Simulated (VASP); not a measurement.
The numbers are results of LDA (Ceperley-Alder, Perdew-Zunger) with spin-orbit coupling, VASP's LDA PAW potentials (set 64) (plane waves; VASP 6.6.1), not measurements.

Input for VASP

File KPOINTS:
```
Automatic mesh
0
G
  9 9 6
```

**POSCAR**
```
PtS2
9.0871620
  0.1958565707  -0.3392335393   0.0000000000
  0.1958565707   0.3392335393   0.0000000000
  0.0000000000   0.0000000000   0.5000000021
Pt S
1 2
Cartesian
  0.1958565707   0.3392335393   0.0000000000
  0.1958565707   0.1130780726   0.1307552811
  0.1958565707  -0.1130780726   0.3692447210
```

INCAR:
```
SYSTEM = PtS2
PREC = Accurate; ENCUT = 400; LREAL = F
LASPH = T
EDIFF = 1E-6; NELM = 100; ALGO = Normal
LMAXMIX = 6
ISMEAR = 0; SIGMA = 0.05
GGA_COMPAT = F
MAGMOM = 9*0; LSORBIT = T
LWAVE = F; LCHARG = F
```

### KPOINTS_OPT
```
k-points along high-symmetry lines
5
Line-mode
Reciprocal
  0.000000   0.000000   0.000000 ! GAMMA
  0.500000  -0.000000   0.000000 ! M

  0.500000  -0.000000   0.000000 ! M
  0.333333   0.333333   0.000000 ! K

  0.333333   0.333333   0.000000 ! K
  0.000000   0.000000   0.000000 ! GAMMA

  0.000000   0.000000   0.000000 ! GAMMA
  0.000000   0.000000   0.500000 ! A

  0.000000   0.000000   0.500000 ! A
  0.500000  -0.000000   0.500000 ! L

  0.500000  -0.000000   0.500000 ! L
  0.333333   0.333333   0.500000 ! H

  0.333333   0.333333   0.500000 ! H
  0.000000   0.000000   0.500000 ! A

  0.500000  -0.000000   0.500000 ! L
  0.500000  -0.000000   0.000000 ! M

  0.333333   0.333333   0.500000 ! H
  0.333333   0.333333   0.000000 ! K
```

POTCAR, in this order: Pt S (LDA.64 set). Program: vasp_ncl.

What VASP printed:

### OUTCAR
```
 ion  position               nearest neighbor table
   1  0.000  0.000  0.000-   2 2.37   3 2.37   3 2.37   2 2.37   3 2.37   2 2.37
   2  0.333  0.667  0.262-   1 2.37   1 2.37   1 2.37
   3  0.667  0.333  0.738-   1 2.37   1 2.37   1 2.37
  LATTYP: Found a hexagonal cell.
 ALAT       =     3.5595608356
 C/A-ratio  =     1.2764442662
 Subroutine PRICEL returns:
 Original cell was already a primitive cell.
 Subroutine GETGRP returns: Found 12 space group operations
The static configuration has the point symmetry D_3d.
The dynamic configuration has the point symmetry D_3d.
The overall configuration has the point symmetry D_3d.
 Subroutine INISYM returns: Found 12 space group operations
 Subroutine IBZKPT returns following result:
 Found     62 irreducible k-points:

 Following reciprocal coordinates:
            Coordinates               Weight
  0.000000  0.000000  0.000000      1.000000
  0.111111  0.000000  0.000000      6.000000
  0.222222  0.000000  0.000000      6.000000
  0.333333  0.000000  0.000000      6.000000
  0.444444  0.000000  0.000000      6.000000
  0.111111  0.111111  0.000000      6.000000
...
```

### OSZICAR
```
       N       E                     dE             d eps       ncg     rms          rms(c)
DAV:   1     0.103160627817E+03    0.10316E+03   -0.89705E+03  3776   0.108E+03
DAV:   2    -0.136258842390E+02   -0.11679E+03   -0.11203E+03  4540   0.240E+02
DAV:   3    -0.198372920448E+02   -0.62114E+01   -0.60902E+01  4496   0.549E+01
DAV:   4    -0.199400574815E+02   -0.10277E+00   -0.10263E+00  4584   0.797E+00
DAV:   5    -0.199417425712E+02   -0.16851E-02   -0.16849E-02  4494   0.989E-01    0.209E+01
DAV:   6    -0.188602653224E+02    0.10815E+01   -0.67405E+00  3866   0.288E+01    0.138E+01
DAV:   7    -0.186384609634E+02    0.22180E+00   -0.12849E+00  3870   0.132E+01    0.659E+00
DAV:   8    -0.186091220219E+02    0.29339E-01   -0.10069E-01  4212   0.216E+00    0.247E+00
DAV:   9    -0.185993233320E+02    0.97987E-02   -0.13525E-02  4090   0.142E+00    0.567E-01
DAV:  10    -0.185988599186E+02    0.46341E-03   -0.37944E-03  4256   0.500E-01    0.184E-01
DAV:  11    -0.185988523587E+02    0.75600E-05   -0.21633E-04  4268   0.123E-01    0.883E-02
DAV:  12    -0.185988576082E+02   -0.52495E-05   -0.95347E-06  4312   0.322E-02    0.314E-02
DAV:  13    -0.185988567448E+02    0.86345E-06   -0.28980E-06  3812   0.194E-02
   1 F= -.18598857E+02 E0= -.18598798E+02  d E =-.118297E-03  mag=     0.0000     0.0000    -0.0000
       N       E                     dE             ncg
```

File OUTCAR:
```
------------------------ aborting loop because EDIFF is reached ----------------------------------------
  FORCE on cell =-STRESS in cart. coord.  units (eV):
  Direction    XX          YY          ZZ          XY          YZ          ZX
  --------------------------------------------------------------------------------------
  Total        0.0767467      0.0767467      0.1350538      0.0000000     -0.0000000      0.0000000
  in kB        2.4663154      2.4663155      4.3400594      0.0000000     -0.0000000      0.0000000
  external PRESSURE =       3.0908968 kB  Pullay stress =       0.0000000 kB
  volume of cell :       49.86
      direct lattice vectors                 reciprocal lattice vectors
     1.779780387 -3.082670128  0.000000000     0.280933537 -0.162197050  0.000000000
     1.779780387  3.082670128  0.000000000     0.280933537  0.162197050  0.000000000
     0.000000000  0.000000000  4.543581019     0.000000000  0.000000000  0.220090716
 POSITION                                       TOTAL-FORCE (eV/Angst)
 -----------------------------------------------------------------------------------
      0.00000      0.00000      0.00000        -0.000000      0.000000      0.000000
      1.77978      1.02756      1.18819         0.000000     -0.000000      0.029377
      1.77978     -1.02756      3.35539        -0.000000      0.000000     -0.029377
 -----------------------------------------------------------------------------------
    total drift:                               -0.000000      0.000000     -0.000000
  FREE ENERGIE OF THE ION-ELECTRON SYSTEM (eV)
  ---------------------------------------------------
  free  energy   TOTEN  =       -18.5988567448 eV

  energy  without entropy=      -18.5987384481  energy(sigma->0) =      -18.59879760

 Ion:    1  E_soc:     -0.7694659

 Ion:    2  E_soc:      0.0005696

 Ion:    3  E_soc:      0.0005696
```
(Selected blocks of OUTCAR.)

### OUTCAR
```
 val. band max:        8.3096635358   @ k =   0.0000   0.1111   0.1667

 cond. band min:       8.4793891685   @ k =   0.3333   0.3333   0.0000


 Fermi energy:         8.4792134840

 k-point     1 :       0.0000    0.0000    0.0000
  band No.  band energies     occupation
      1      -7.8242      1.00000
      2      -7.8242      1.00000
      3      -4.0171      1.00000
      4      -4.0171      1.00000
      5       0.4275      1.00000
      6       0.4275      1.00000
      7       0.7683      1.00000
      8       0.7683      1.00000
      9       1.1662      1.00000
     10       1.1662      1.00000
     11       3.8039      1.00000
     12       3.8039      1.00000
     13       4.0819      1.00000
     14       4.0819      1.00000
     15       5.9794      1.00000
     16       5.9794      1.00000
     17       6.6305      1.00000
     18       6.6305      1.00000
     19       6.9109      1.00000
     20       6.9109      1.00000
     21       8.6021      0.00026
     22       8.6021      0.00026
     23       9.3662      0.00000
     24       9.3662      0.00000
     25       9.6620      0.00000
     26       9.6620      0.00000
     27      11.6232      0.00000
     28      11.6232      0.00000
     29      13.4921      0.00000
     30      13.4921      0.00000

 k-point     2 :       0.1111    0.0000    0.0000
  band No.  band energies     occupation
      1      -7.6632      1.00000
      2      -7.6632      1.00000
      3      -4.1564      1.00000
      4      -4.1564      1.00000
      5       0.5985      1.00000
      6       0.5985      1.00000
      7       0.9144      1.00000
      8       0.9144      1.00000
      9       1.3287      1.00000
     10       1.3287      1.00000
     11       3.6237      1.00000
     12       3.6237      1.00000
     13       3.9287      1.00000
     14       3.9287      1.00000
     15       5.4956      1.00000
     16       5.4956      1.00000
     17       6.4727      1.00000
     18       6.4727      1.00000
...
```

The compound is PtS2 in the 1T layered structure. It was relaxed first, which changed the volume by -9 %. The run is metallic, and the printed "val. band max" and "cond. band min" do not bound a gap: with 22 electrons the top valence bands are 21 and 22, and at Γ they lie empty at 8.6021 eV, above the half-filled conduction-band minimum at K (8.4794 eV). This band overlap is a result of LDA in the contracted cell; real PtS2 is a semiconductor.
